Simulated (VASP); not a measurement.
OSZICAR of a VASP run on HgSe (zinc blende):

### OSZICAR
```
       N       E                     dE             d eps       ncg     rms          rms(c)
DAV:   1     0.107381717361E+03    0.10738E+03   -0.81051E+03  4462   0.114E+03
DAV:   2     0.341564301899E+00   -0.10704E+03   -0.10144E+03  5019   0.270E+02
DAV:   3    -0.433658184245E+01   -0.46781E+01   -0.46564E+01  5256   0.578E+01
DAV:   4    -0.436276140921E+01   -0.26180E-01   -0.26175E-01  4876   0.444E+00
DAV:   5    -0.436291504314E+01   -0.15363E-03   -0.15363E-03  5356   0.324E-01    0.697E+00
DAV:   6    -0.404896241115E+01    0.31395E+00   -0.66537E-01  6410   0.121E+01    0.550E+00
DAV:   7    -0.403935904542E+01    0.96034E-02   -0.12734E-01  4821   0.290E+00    0.258E+00
DAV:   8    -0.403846690712E+01    0.89214E-03   -0.15045E-02  4731   0.173E+00    0.208E-01
DAV:   9    -0.403829978803E+01    0.16712E-03   -0.22512E-03  5371   0.728E-01    0.764E-02
DAV:  10    -0.403830471652E+01   -0.49285E-05   -0.21023E-04  4661   0.205E-01    0.344E-02
DAV:  11    -0.403832447787E+01   -0.19761E-04   -0.64730E-05  4606   0.918E-02    0.146E-02
DAV:  12    -0.403832170577E+01    0.27721E-05   -0.13032E-05  4816   0.531E-02    0.547E-03
DAV:  13    -0.403832197048E+01   -0.26471E-06   -0.16794E-06  4636   0.884E-03    0.136E-03
DAV:  14    -0.403832193177E+01    0.38718E-07   -0.15418E-07  3999   0.396E-03
   1 F= -.40383219E+01 E0= -.40383900E+01  d E =0.204086E-03
```

Q: Which electronic solver shows in the log?

A: It is blocked Davidson (ALGO = Normal, or the opening steps of other solvers). The INCAR had ALGO = Normal.

Q: Can the final energy be trusted as converged?

A: The calculation finished and met its thresholds. It stopped with EDIFF = 1E-7, NELM = 100 (PBE GGA, plane waves, VASP's PBE PAW potentials (set 64)).

The compound is HgSe in the zinc blende structure. This cell was strained or had an atom moved on purpose.
